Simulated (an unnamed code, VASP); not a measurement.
# MgI2: VASP beside the unnamed code, part 2 of 2

Aim: how closely do two programs agree when they are given the same cell, functional and k mesh? Of the first pair: The structure shown is the start of the unnamed-code relaxation below; VASP solves that cell, so the two are compared at the walk's first step.

VASP 6.6.1 and the unnamed code.

So far: The starting structure; the unnamed code: relaxation, PBE with D3(BJ); VASP: single point, PBE with D3(BJ), start cell, pair 1.

### 3. VASP: single point, PBE with D3(BJ), start cell, pair 1 (continued)

Level of this step: PBE with D3(BJ); plane waves and PAW (Mg, I) (VASP).

Numbers of over 12 decimals in the logs are rounded to 6 here.

OUTCAR, selected parts (step 3):

```text
ion  position               nearest neighbor table
   1  0.000  0.000  0.500-   2 2.95   3 2.95   3 2.95   2 2.95   3 2.95   2 2.95
   2  0.333  0.667  0.549-   1 2.95   1 2.95   1 2.95
   3  0.667  0.333  0.451-   1 2.95   1 2.95   1 2.95

  LATTYP: Found a hexagonal cell.
 ALAT       =     4.2100000000
 C/A-ratio  =     8.0522565321

 Subroutine GETGRP returns: Found 12 space group operations
 (whereof 12 operations were pure point group operations)

The static configuration has the point symmetry D_3d.

 Found      7 irreducible k-points:

   k-points           NKPTS =      7   k-points in BZ     NKDIM =      7   number of bands    NBANDS=     14

   dimension x,y,z NGX =    32 NGY =   32 NGZ =  252
   dimension x,y,z NGXF=    64 NGYF=   64 NGZF=  504

   ENCUT  =  520.0 eV  38.22 Ry    6.18 a.u.   7.83  7.83 63.03*2*pi/ulx,y,z

   NELECT =      16.0000    total number of electrons

 k-points in reciprocal lattice and weights: Automatic mesh
   0.00000000  0.00000000  0.00000000       0.028
   0.16666667 -0.00000000  0.00000000       0.167
   0.33333333 -0.00000000  0.00000000       0.167
   0.50000000 -0.00000000  0.00000000       0.083
   0.16666667  0.16666667  0.00000000       0.167
   0.33333333  0.16666667  0.00000000       0.333
   0.33333333  0.33333333  0.00000000       0.056

 dipolmoment           0.000000      0.000000      0.000000 electrons x Angstroem

 average (electrostatic) potential at core
       1 -45.8348       2 -99.2462       3 -99.2462

 E-fermi :  -2.9550

 k-point     1 :       0.0000    0.0000    0.0000
  band No.  band energies     occupation
    ...
      4      -5.3293      2.00000
      5      -5.0487      2.00000
      6      -5.0487      2.00000
      7      -4.7781      2.00000
      8      -4.7781      2.00000
      9      -0.8011      0.00000
     10       0.1157      0.00000
     11       1.2986      0.00000
     12       1.3489      0.00000
     13       1.7599      0.00000
    ...

 k-point     2 :       0.1667   -0.0000    0.0000
  band No.  band energies     occupation
    ...
      4      -6.0268      2.00000
      5      -5.4959      2.00000
      6      -5.3278      2.00000
      7      -5.2042      2.00000
      8      -4.8484      2.00000
      9      -0.1705      0.00000
     10       0.6989      0.00000
     11       1.3677      0.00000
     12       1.4081      0.00000
     13       1.9811      0.00000
    ...

 k-point     3 :       0.3333   -0.0000    0.0000
  band No.  band energies     occupation
    ...
      4      -7.1230      2.00000
      5      -6.1472      2.00000
      6      -5.7308      2.00000
      7      -5.2538      2.00000
      8      -5.0667      2.00000
      9      -0.7158      0.00000
     10       0.7490      0.00000
     11       1.3131      0.00000
     12       2.2021      0.00000
     13       2.3454      0.00000
    ...

 Edisp (eV)   -0.67826

  Total      -0.81804    -0.81804    -0.28023    -0.00000     0.00000    -0.00000
  in kB      -2.51878    -2.51878    -0.86283    -0.00000     0.00000    -0.00000
  external pressure =       -1.97 kB  Pullay stress =        0.00 kB

  energy-cutoff  :      520.00
  volume of cell :      520.35
      direct lattice vectors                 reciprocal lattice vectors
     4.210000000  0.000000000  0.000000000     0.237529691  0.137137829  0.000000000
    -2.105000000  3.645967000  0.000000000     0.000000000  0.274275659  0.000000000
     0.000000000  0.000000000 33.900000000     0.000000000  0.000000000  0.029498525

 POSITION                                       TOTAL-FORCE (eV/Angst)
 -----------------------------------------------------------------------------------
      0.00000      0.00000     16.95000         0.000000      0.000000      0.000000
     -0.00000      2.43064     18.62000        -0.000000     -0.000000     -0.082988
      2.10500      1.21532     15.28000         0.000000      0.000000      0.082988
 -----------------------------------------------------------------------------------
    total drift:                                0.000000      0.000000      0.000000

  FREE ENERGIE OF THE ION-ELECTRON SYSTEM (eV)
  ---------------------------------------------------
  free  energy   TOTEN  =        -8.4107322257 eV

  energy  without entropy=       -8.4107322257  energy(sigma->0) =       -8.41073223

 vacuum level on the upper side and lower side of the slab         1.701         1.701

 total charge
# of ion       s       p       d       tot
------------------------------------------
    1        0.137   0.106   0.026   0.269
    2        1.505   2.819   0.011   4.335
    3        1.505   2.819   0.011   4.335
--------------------------------------------------
tot          3.146   5.744   0.048   8.938

[... 3 further parts left out ...]
```

### 4. Side by side

Known differences besides the potentials themselves: the unnamed code cuts the interaction across the vacuum, VASP repeats the sheet with a dipole correction (LDIPOL); the data sets hold 44 valence electrons in the unnamed code (on its default PAW (the set named soft_2) files) and 16 in VASP; the cutoff is 420 eV in the unnamed code and 520 eV in VASP. Total energies have different zeros and are not compared.

Forces (eV/Å; atoms numbered as in POSCAR):

| atom | unnamed code x, y, z | VASP x, y, z |
| --- | --- | --- |
| Mg1 | 0.000, 0.000, 0.000 | 0.000, 0.000, 0.000 |
| I2 | 0.000, 0.000, -0.073 | 0.000, 0.000, -0.083 |
| I3 | 0.000, 0.000, 0.073 | 0.000, 0.000, 0.083 |

The forces differ by 4.6 meV/Å r.m.s., which is 11.7 % of the r.m.s. force of 0.039 eV/Å (both taken over all components). Where the cell holds vacuum, a pressure given here is an average over it and none of the material.

### 5. The unnamed code: relaxation, PBE with D3(BJ)

This run makes the geometry at which the two programs are then compared.

The structure compared here is the end of the unnamed-code relaxation.

This is the run of step 2 again, met here at its other cell.

### 6. VASP: single point, PBE with D3(BJ), relaxed cell, pair 2

The same cell, functional, mesh and smearing now go to VASP, with its own data sets.

Input file INCAR:

```
SYSTEM = MgI2
PREC = Accurate
ENCUT = 520
EDIFF = 1E-06
NELM = 120
ISMEAR = -1
SIGMA = 0.02
LREAL = .FALSE.
ALGO = Normal
GGA = PE
IVDW = 12
NBANDS = 14
LORBIT = 11
LWAVE = .FALSE.
LCHARG = .FALSE.
ISIF = 2
LDIPOL = .TRUE.
IDIPOL = 3
DIPOL = 0.5 0.5 0.5
LVHAR = .TRUE.
LASPH = .TRUE.
GGA_COMPAT = .FALSE.
EFERMI = MIDGAP
NELMDL = -8
KPAR = 2
```

Input file POSCAR:

```
MgI2
1.0
    4.1326412619      0.0000000000      0.0000000000
   -2.0663206310      3.5789723175      0.0000000000
    0.0000000000      0.0000000000     33.9000000000
Mg I
1 2
Direct
    0.0000000000      0.0000000000      0.5000000000
    0.3333333333      0.6666666667      0.5496030164
    0.6666666667      0.3333333333      0.4503969836
```

Input file KPOINTS:

```
Automatic mesh
0
Gamma
6 6 1
0 0 0
```

Potentials, in the order of the species: Mg and I (PBE family, release 64).

Started as:

```console
$ mpirun -np 2 vasp_std
```

The log of the run:

```text
[... set-up lines as in an earlier step ...]
 entering main loop
       N       E                     dE             d eps       ncg     rms          rms(c)
DAV:   1     0.116806396842E+03    0.11681E+03   -0.39520E+03   196   0.716E+02
DAV:   2     0.993869128103E+01   -0.10687E+03   -0.97859E+02   342   0.115E+02
DAV:   3    -0.715843955083E+01   -0.17097E+02   -0.16991E+02   280   0.571E+01
DAV:   4    -0.785625289040E+01   -0.69781E+00   -0.69730E+00   264   0.146E+01
[...]
DAV:  21    -0.772100423231E+01   -0.25927E-05   -0.53735E-08   194   0.105E-03    0.333E-04
DAV:  22    -0.772100709872E+01   -0.28664E-05   -0.34796E-08   182   0.685E-04    0.426E-04
DAV:  23    -0.772100803100E+01   -0.93228E-06   -0.10176E-08   182   0.345E-04
   1 F= -.84257682E+01 E0= -.84257682E+01  d E =0.000000E+00
```

Parts of OUTCAR (step 6):

```text
 Edisp (eV)   -0.70476

  Total      -0.04328    -0.04328    -0.03819     0.00000    -0.00000     0.00000
  in kB      -0.13830    -0.13830    -0.12202     0.00000    -0.00000     0.00000
  external pressure =       -0.13 kB  Pullay stress =        0.00 kB

 POSITION                                       TOTAL-FORCE (eV/Angst)
 -----------------------------------------------------------------------------------
      0.00000      0.00000     16.95000         0.000000      0.000000      0.000000
     -0.00000      2.38598     18.63154        -0.000000     -0.000000     -0.010471
      2.06632      1.19299     15.26846        -0.000000      0.000000      0.010471
 -----------------------------------------------------------------------------------
    total drift:                                0.000000      0.000000      0.000000

  FREE ENERGIE OF THE ION-ELECTRON SYSTEM (eV)
  ---------------------------------------------------
  free  energy   TOTEN  =        -8.4257681961 eV

  energy  without entropy=       -8.4257681961  energy(sigma->0) =       -8.42576820

[... 1 part as in an earlier step ...]

[... 2 further parts left out ...]
[key lines of the parts left out:]
E-fermi :  -2.7779
```

### 7. Differences

What differs besides the data sets and the points named for the pairs above, as far as they apply: the data sets hold 44 valence electrons in the unnamed code (on its default PAW (the set named soft_2) files) and 16 in VASP. Total energies have different zeros and are not compared.

Compared:

| quantity | unnamed code | VASP | difference |
| --- | --- | --- | --- |
| gap on the k mesh (eV) | 3.641 | 3.624 | +0.017 |

The largest component of a force difference here is 10 meV/Å. A gap on the mesh is an upper bound, since the band edges may lie between its points. Where the cell holds vacuum, a pressure given here is an average over it and none of the material.

### 8. Results

```yaml
r_m_s_force_difference_single_point_pbe_with_d3_bj_start_cell_pair_1: 4.6 meV/Å
difference_in_gap_on_the_k_mesh_single_point_pbe_with_d3_bj_relaxed_cell_pair_2: 0.017 eV
```

What this shows: The r.m.s. force difference is 4.6 meV/Å (single point, PBE with D3(BJ), start cell, pair 1), within the 12 meV/Å picked in this series as the mark of a large difference. The data sets hold unlike numbers of valence electrons (44 in the unnamed code and 16 in VASP), so part of the differences may come from the potentials. Such differences can come from data sets, numerical settings and the points named under the comparisons, not from the functional's error against experiment.

[Lines on the potential files, build, host, timing and source positions are cut from VASP's logs without a mark.]

[Logs are printed without paths, hosts, clocks, repeated set-up lines and the standing remarks that a program may print on its own settings, such as how far it seeks lower states.]

[Hosts, paths, dates, database ids (printed as entryN), source tags and the programs' standing remarks are cut or masked in the printed files.]

[VASP runs that did not converge can be left out without a line of their own.]
